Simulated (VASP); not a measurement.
VASP runs on HgTe (zinc blende) share one base input (PBEsol GGA, plane waves, VASP's PBE PAW potentials (set 64)) and change the settings named in each case.

File POSCAR:
```
HgTe
4.567910
  0.0000000000   0.7071067512   0.7071067512
  0.7071067512   0.0000000000   0.7071067512
  0.7071067512   0.7071067512   0.0000000000
Hg Te
1 1
direct
  0.0000000000   0.0000000000   0.0000000000
  0.2500000000   0.2500000000   0.2500000000
```

### KPOINTS
```
K-points
0
gamma
6 6 6
0 0 0
```

### INCAR
```
LCHARG  =  F
LMAXMIX  =  6   # l cut-off of mixed one-centre charges
GGA  =  PS   # PBEsol
SIGMA  =  0.05   # width (eV)
SYSTEM  =  HgTe
ENCUT  =  550
LWAVE  =  F
ALGO  =  Normal   # blocked Davidson
ISMEAR  =  0
NELM  =  100
EDIFF  =  1E-7
LASPH  =  T
LREAL  =  F   # projection in real space or not
ISIF  =  2   # forces and stress, cell fixed
PREC  =  Accurate
```

POTCAR, in this order: Hg Te (PBE.64 set). Program: vasp_std.

| change | P (GPa) | electronic steps |
|---|---|---|
| base run | 1.21 | 13 |
| LOPTICS = .TRUE., NBANDS = 10, NEDOS = 601 | 1.21 | 13 |
| LOPTICS = .TRUE., NBANDS = 11, NEDOS = 601 | 1.21 | 13 |
| LOPTICS = .TRUE., NBANDS = 13, NEDOS = 601 | 1.21 | 13 |
| LOPTICS = .TRUE., NBANDS = 17, NEDOS = 601 | 1.22 | 13 |
| LOPTICS = .TRUE., NBANDS = 25, NEDOS = 601 | 1.22 | 13 |
| LOPTICS = .TRUE., NBANDS = 41, NEDOS = 601 | 1.22 | 14 |
| LOPTICS = .TRUE., NBANDS = 73, NEDOS = 601 | 1.22 | 13 |
| LOPTICS = .TRUE., NBANDS = 137, NEDOS = 601 | 1.22 | 13 |

The compound is HgTe in the zinc blende structure. The cell was not relaxed at this level.
